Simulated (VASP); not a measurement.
Data:

```
CoPdO2
1.0
    1.43169     0.82659     5.95777
   -1.43169     0.82659     5.95777
    0.00000    -1.65317     5.95777
Co Pd O
1 1 2
Direct
  0.49333   0.49395   0.51040
  0.00393   0.99263   0.00452
  0.89667   0.88127   0.88559
  0.10607   0.13215   0.09950
```

These are PBE GGA, VASP's PBE PAW potentials (set 64) (plane waves; VASP) values and carry that method's errors. Numerical set-up: 400 eV cut-off, 6×6×6 Γ-centred mesh, Fermi-Dirac smearing of 0.050 eV, potentials Co Pd O.

At this cut-off the stress carries a Pulay error, which pulls relaxed volumes low. The run has a spin-polarised start. Other spin orders were not tried in this run.

Q: Estimate the cell moment, energy per atom (σ→0), pressure, largest force.

A: 
```
Quantity                        Result
---------------------  ---------------
cell moment                    0.00 μB
energy per atom (σ→0)   -6.402 eV/atom
pressure                     -6.04 GPa
largest force          0.05066 Ry/bohr
```

Total energies compare only between runs with the same potentials, cut-off and functional.

The structure comes from a computed database's CoPdO2 entry; how it stands against other phases isn't given here. The cell was not relaxed at this level, atoms are displaced from their ideal sites. The k-mesh is coarse (spacing up to 0.43 per Å, 2π included), so the numbers may not be converged in it.
